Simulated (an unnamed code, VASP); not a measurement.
# One calculation of Na3Mo, two programs

```xyz
4
Lattice="4.2196 0.0000 0.0000 0.0000 4.2196 0.0000 0.0000 0.0000 4.2196" Properties=species:S:1:pos:R:3 pbc="T T T"
Na    0.0000    2.1098    2.1098
Na    2.1098    0.0000    2.1098
Na    2.1098    2.1098    0.0000
Mo    0.0000    0.0000    0.0000
```

Alike in both runs: task relaxation of cell and atoms; functional PBE; k mesh 4 × 4 × 4; occupations gaussian, width 0.1 eV; no spin polarisation.

```csv
,VASP,unnamed code
version,VASP 6.6.1,unnamed code
potentials or method,"VASP PAW PBE potentials, release 64 (Na_pv, Mo_sv)","scalar-relativistic, plane waves, PAW"
plane-wave cutoff (eV),600,420
valence electrons in the cell,35,41
```

The unnamed code gave:

```
gap on the k mesh at the Fermi level, each at its own relaxed structure (eV) : none
relaxed volume (Å³/atom)                                                     : 24.35
relaxed cell length with the largest relative difference (Å)                 : 4.601
energy change over the relaxation (meV/atom)                                 : -160
```

Task: Which values does VASP return?

Result: gap on the k mesh at the Fermi level, each at its own relaxed structure (eV): none; relaxed volume (Å³/atom): 24.65; relaxed cell length with the largest relative difference (Å): 4.620; energy change over the relaxation (meV/atom): -162.

A gap of «none» marks a metal or a gap that the smearing closes. The two sets of potentials don't hold the same shells in valence.

Caveats: the k mesh is coarse (spacing up to 0.37 Å⁻¹), so the values aren't converged; the volume moved by over 15 % (VASP).

Time and hardware:

- unnamed code: 9.8 s of wall time on 1 thread of an Arm Neoverse V1, started by `dft run input.yaml --threads 1 --pin off --max-ram 2560MiB --backend cpu --events-out ev --progress --plain --runs-dir out`.

Each time is that of a single run on a host shared with other jobs, which can slow it. The unnamed code's time covers its whole relaxation, of 5 steps. The unnamed code was a development build. These times show the scale of the cost.
